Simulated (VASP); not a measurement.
Set up this calculation in VASP 6.6.1, as the native input.

```
Task                   : relaxation of cell and atoms
Functional             : PBE
Potentials or basis    : VASP PAW PBE potentials, release 64 (In_d, Sb, O)
Cutoff                 : 520 eV
k mesh                 : 6 × 4 × 4
Occupations            : gaussian, width 0.03 eV
Spin                   : no spin polarisation
Further INCAR settings : ALGO = Normal; EDIFF = 1e-07; IBRION = 2; POTIM = 0.3; EDIFFG = -0.005; NSW = 60; ISIF = 3
```

The structure of InSbO2 lies in POSCAR:

```
InSbO2                                  
1.0
    4.2611944793      0.0000000000      0.0000000000
    0.0000000000      5.9507790697      0.0000000000
    0.0000000000      0.0000000000      6.7359715260
  In              Sb              O             
     2     2     4
Direct
     0.7500000000000000    0.2690302467670290    0.2593870070936442
     0.2500000000000000    0.7309697532329704    0.2593870070936442
     0.7500000000000000    0.7783674235402835    0.8090749490991722
     0.2500000000000000    0.2216325764597162    0.8090749490991722
     0.7500000000000000    0.6948547451647613    0.0903142451227038
     0.7500000000000000    0.1207443698410218    0.8413812286844742
     0.2500000000000000    0.3051452548352387    0.0903142451227038
     0.2500000000000000    0.8792556301589781    0.8413812286844742
```

The cell was built by a generator and needn't be a form met in nature.

These files were run (other wordings do the same):

INCAR

```
SYSTEM = InSbO2
PREC     = Accurate       ! precision mode
ENCUT    = 520            ! plane-wave cutoff, eV
EDIFF    = 1E-7           ! SCF threshold, eV
ISMEAR   = 0              ! smearing method
SIGMA    = 0.03           ! smearing width, eV
LREAL    = .False.        ! projectors in reciprocal space
LASPH    = .True.         ! aspherical terms in the spheres
NELM     = 120            ! most SCF steps
ALGO     = Normal         ! electronic algorithm
ISIF     = 3              ! what is computed and relaxed
LWAVE    = .False.        ! write WAVECAR
LCHARG   = .False.        ! write CHGCAR
GGA      = PE             ! functional
IBRION   = 2              ! ionic algorithm
NSW      = 60             ! ionic steps
EDIFFG   = -0.005         ! ionic threshold
POTIM    = 0.3            ! step
KPAR     = 4
```

KPOINTS

```
regular mesh
0
Gamma
  6 4 4
  0 0 0
```

Potentials or basis: VASP PAW PBE potentials, release 64 (In_d, Sb, O).

The run is started by

```bash
$ cat potpaw_PBE.64/In_d/POTCAR potpaw_PBE.64/Sb/POTCAR potpaw_PBE.64/O/POTCAR > POTCAR
$ mpirun -np 4 vasp_std > vasp.out
```

Results of the run:

| Item | Value |
| --- | --- |
| Relaxed volume | 21.67 Å³/atom |
| Relaxed cell | a = 4.253 Å, b = 5.968 Å, c = 6.829 Å, α = 90.00°, β = 90.00°, γ = 90.00° |
| Space group after relaxing (to 0.05 Å) | Pma2 (No. 28) |
| Energy gained by relaxing | 0.2 meV/atom |
| Ionic steps | 25 |
| Pressure after relaxing | 0.0 GPa |
| Largest force after relaxing | 0.005 eV/Å |
| Band gap on the k mesh | 1.38 eV, indirect (least direct gap 1.73 eV) |

Caveat: spin-orbit coupling is left out, which moves the levels of the heavy elements.

It took 7.9 min on 4 MPI ranks on AMD EPYC 9R45 96-Core Processor (Zen 5), with other jobs on the host, peak memory 0.39 GiB a rank.
